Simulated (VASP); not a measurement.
VASP runs on LaCu5 (space group P6/mmm) share one base input (PBEsol GGA, plane waves, VASP's PBE PAW potentials (set 64)) and change the settings named in each case.

KPOINTS:
```
Automatic
0
G
  6 6 7
```

**POSCAR**
```
LaCu5
1
    5.1423070000     0.0000000000     0.0000000000
   -2.5711530000     4.4533690000     0.0000000000
    0.0000000000     0.0000000000     4.0845790000
La Cu
1 5
Direct
  0.0000000000   0.0000000000   0.0000000000
  0.0000000000   0.5000000000   0.5000000000
  0.5000000000   0.0000000000   0.5000000000
  0.5000000000   0.5000000000   0.5000000000
  0.3333330000   0.6666670000   0.0000000000
  0.6666670000   0.3333330000   0.0000000000
```

INCAR:
```
SYSTEM = LaCu5
PREC = Accurate; ENCUT = 300; LREAL = .False.
LASPH = .True.
EDIFF = 1E-6; NELM = 100; ALGO = Normal
LMAXMIX = 6
ISMEAR = -1; SIGMA = 0.1
GGA = PS
ISIF = 2
LWAVE = .False.; LCHARG = .False.
```

POTCAR, in this order: La Cu (PBE.64 set). Program: vasp_std.

```csv
change,E(σ→0) (eV/atom),pressure (GPa),−TS (eV)
base run,-4.6111,-4.58,-0.1234
"GGA removed, POTCAR La Cu (LDA.64 set)",[?],[?],[?]
"GGA_COMPAT = .FALSE., LNONCOLLINEAR = .TRUE., LSORBIT = .TRUE., MAGMOM = 0.0 0.0 0.0 0.0 0.0 0.0 0.0 0.0 0.0 0.0 0.0 0.0 0.0 0.0 0.0 0.0 0.0 0.0, program vasp_ncl",[?],[?],[?]
KPOINTS 1×1×1 Γ-centred mesh,-3.8618,1.37,-0.2458
```

**Question.** Some entries are withheld; supply them.

**Answer.** 
- GGA removed, POTCAR La Cu (LDA.64 set), E(σ→0) (eV/atom): -4.9566
- GGA removed, POTCAR La Cu (LDA.64 set), pressure (GPa): -8.78
- GGA removed, POTCAR La Cu (LDA.64 set), −TS (eV): -0.1232
- GGA_COMPAT = .FALSE., LNONCOLLINEAR = .TRUE., LSORBIT = .TRUE., MAGMOM = 0.0 0.0 0.0 0.0 0.0 0.0 0.0 0.0 0.0 0.0 0.0 0.0 0.0 0.0 0.0 0.0 0.0 0.0, program vasp_ncl, E(σ→0) (eV/atom): -4.6667
- GGA_COMPAT = .FALSE., LNONCOLLINEAR = .TRUE., LSORBIT = .TRUE., MAGMOM = 0.0 0.0 0.0 0.0 0.0 0.0 0.0 0.0 0.0 0.0 0.0 0.0 0.0 0.0 0.0 0.0 0.0 0.0, program vasp_ncl, pressure (GPa): -4.73
- GGA_COMPAT = .FALSE., LNONCOLLINEAR = .TRUE., LSORBIT = .TRUE., MAGMOM = 0.0 0.0 0.0 0.0 0.0 0.0 0.0 0.0 0.0 0.0 0.0 0.0 0.0 0.0 0.0 0.0 0.0 0.0, program vasp_ncl, −TS (eV): -0.1229

Energies of different potentials or functionals have different zeros.

The structure comes from a computed database's LaCu5 entry (P6/mmm); how it stands against other phases isn't given here. The cell was not relaxed at this level, its lattice was scaled by up to 2.5 %.
